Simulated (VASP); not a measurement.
A convergence study with VASP on Ni3Al (L1_2): a few settings are varied, all else stays as given below, so the limit is that of these other settings. The cell's lengths are 1 % over those of the tabulated start and one atom is moved, so it is off equilibrium.

```xyz
4
Lattice="3.6057 0.0000 0.0000 0.0000 3.6057 0.0000 0.0000 0.0000 3.6057" Properties=species:S:1:pos:R:3 pbc="T T T"
Al     0.0000     0.0000     0.0000
Ni     0.0000     1.8029     1.8029
Ni     1.8029     0.0000     1.8029
Ni     1.8635     1.8029     0.0000
```
Starting moments (μB, in the order of the record's atoms Al Ni Ni Ni): 0.0 0.5 0.5 0.5.

Calculation: PBE GGA, VASP's PBE PAW potentials (set 64) (plane waves; VASP 6.6.1). The last row used: LREAL = Auto, 600 eV cut-off, 8×8×8 Γ-centred mesh, first-order Methfessel-Paxton smearing of 0.10 eV, potentials Al Ni.

| setting | E (eV/atom) | pressure (GPa) | largest force (eV/Å) | moment (μB) | plane waves |
|---|---|---|---|---|---|
| ENCUT = 300, LREAL = .FALSE., PREC = Normal | -5.4697 | -5.36 | 0.446 | 0.769 | 568 |
| ENCUT = 400, LREAL = .FALSE., PREC = Normal | -5.4644 | -5.63 | 0.447 | 0.766 | 876 |
| ENCUT = 500, LREAL = .FALSE., PREC = Normal | -5.4636 | -5.21 | 0.445 | 0.766 | 1213 |
| ENCUT = 600, LREAL = .FALSE., PREC = Normal | -5.4634 | -5.27 | 0.445 | 0.765 | 1596 |
| ENCUT = 500, LREAL = .FALSE., PREC = Accurate | -5.4636 | -5.21 | 0.445 | 0.766 | 1213 |
| ENCUT = 600, LREAL = .FALSE., PREC = Accurate | -5.4634 | -5.27 | 0.445 | 0.765 | 1596 |
| ENCUT = 300, LREAL = Auto, PREC = Normal | -5.4700 | -5.50 | 0.441 | 0.769 | 568 |
| ENCUT = 400, LREAL = Auto, PREC = Normal | -5.4645 | -5.76 | 0.459 | 0.766 | 876 |
| ENCUT = 500, LREAL = Auto, PREC = Normal | -5.4636 | -5.12 | 0.445 | 0.766 | 1213 |
| ENCUT = 600, LREAL = Auto, PREC = Normal | -5.4644 | -5.13 | 0.450 | 0.765 | 1596 |
| ENCUT = 300, LREAL = Auto, PREC = Accurate | -5.4701 | -5.39 | 0.446 | 0.769 | 568 |
| ENCUT = 400, LREAL = Auto, PREC = Accurate | -5.4646 | -5.60 | 0.445 | 0.766 | 876 |
| ENCUT = 500, LREAL = Auto, PREC = Accurate | -5.4638 | -5.18 | 0.445 | 0.766 | 1213 |
| ENCUT = 600, LREAL = Auto, PREC = Accurate | -5.4638 | -5.30 | 0.444 | 0.765 | 1596 |

Left out are rungs that failed or repeat a setting and relaxations that didn't move; long series are thinned to 24 rows.

The compound is Ni3Al in the L1_2 structure. The cell was not relaxed at this level, it is distorted from the ideal structure. The spin order is the one that the start imposed; others were not tried in this run.
